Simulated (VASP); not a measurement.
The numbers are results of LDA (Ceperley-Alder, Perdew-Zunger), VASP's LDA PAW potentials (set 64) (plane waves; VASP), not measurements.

A VASP calculation is set up with these files.

KPOINTS:
```
Automatic mesh
0
G
  3 3 2
0 0 0
```

POSCAR:
```
Sr(CdP)2
7.2033190
  0.5962527829   0.0000000000   0.0000000000
 -0.2981264609   0.5163700233   0.0000000000
  0.0000000000   0.0000000000   1.0000000000
Sr Cd P
1 2 2
Cartesian
  0.0000000000   0.0000000000   0.0000000000
 -0.0000003444   0.3442468543   0.6348700000
  0.2981266664   0.1721231690   0.3651300000
  0.2981266664   0.1721231690   0.7456700000
 -0.0000003444   0.3442468543   0.2543300000
```

### INCAR
```
SYSTEM = Sr(CdP)2
PREC = Accurate
ENCUT = 300
EDIFF = 1E-6
NELM = 100
ALGO = Normal
LREAL = .FALSE.
LASPH = .TRUE.
ISMEAR = -1
SIGMA = 0.01
LMAXMIX = 4
LWAVE = .FALSE.
LCHARG = .FALSE.
ISIF = 2
```

POTCAR, in this order: Sr_sv Cd P (LDA.64 set). Program: vasp_std.

At this cut-off the stress carries a Pulay error, which pulls relaxed volumes low. Gaps are read on the run's mesh, which can miss a band edge.

What does the run give for the energy per atom (σ→0), pressure, band gap (on the k-mesh)?

```yaml
energy per atom (σ→0): -3.962 eV/atom
band gap (on the k-mesh): 0.68 eV
pressure: -1.46 GPa
```

### OSZICAR
```
...
DAV:   8    -0.198103076539E+02    0.25515E-01   -0.18611E-01   326   0.348E+00    0.971E-01
DAV:   9    -0.198092929246E+02    0.10147E-02   -0.17519E-02   366   0.119E+00    0.292E-01
DAV:  10    -0.198091023781E+02    0.19055E-03   -0.11362E-03   448   0.178E-01    0.102E-01
DAV:  11    -0.198090940650E+02    0.83131E-05   -0.15087E-04   382   0.805E-02    0.449E-02
DAV:  12    -0.198090967812E+02   -0.27162E-05   -0.12106E-05   386   0.167E-02    0.235E-02
DAV:  13    -0.198090982890E+02   -0.15078E-05   -0.35943E-06   290   0.108E-02    0.486E-03
DAV:  14    -0.198090983173E+02   -0.28307E-07   -0.44174E-07   172   0.337E-03
   1 F= -.19809098E+02 E0= -.19809098E+02  d E =-.462398E-15
```

The structure comes from a computed database's Cd2SrP2 entry (P-3m1); how it stands against other phases isn't given here. The cell was not relaxed at this level. The k-mesh is coarse (spacing up to 0.56 per Å, 2π included), so the numbers may not be converged in it. The run is one of a series of settings (KPOINTS 3×3×2 Γ-centred mesh against the base run), some of them coarse on purpose.
